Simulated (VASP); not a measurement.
SnO2 (rutile), at 1.04 of the tabulated volume:

```
SnO2
1.0
    4.80238     0.00000     0.00000
    0.00000     4.80238     0.00000
    0.00000     0.00000     3.23198
Sn O
2 4
Cartesian
  0.00000   0.00000   0.00000
  2.40119   2.40119   1.61599
  1.47433   1.47433   0.00000
  3.87552   0.92686   1.61599
  0.92686   3.87552   1.61599
  3.32805   3.32805   0.00000
```

The lowest empty band near Γ, direction a*, from mBJ (TB09) with spin-orbit coupling in VASP (PAW); its two spin partners are averaged. The gap over the points computed is 2.67 eV, and the next band on that side lies 5.07 eV away at the edge.

Numerical set-up: 520 eV cut-off, 5×5×8 Γ-centred mesh, Gaussian smearing of 0.050 eV, potentials Sn_d O.

```csv
distance from the edge in k (1/Å),distance in energy (meV)
0.018,4.1
0.025,7.9
0.035,15.5
0.050,31.5
0.070,61.3
```

Q: Fit the parabola E = ħ²k²/2m* (ħ²/2m0 = 3.810 eV Å²) and predict the row at 0.095 1/Å.

A: The electron mass is m* = 0.304 m0, and so 113.1 meV. The run gave 111.7 meV, -1.4 meV from the fit, as the band rises slightly more slowly than a parabola.

Left out are points under 3 meV from the edge, since the levels carry 0.1 meV, and points farther than half the way to the next band.

The compound is SnO2 in the rutile structure. The cell was not relaxed at this level.
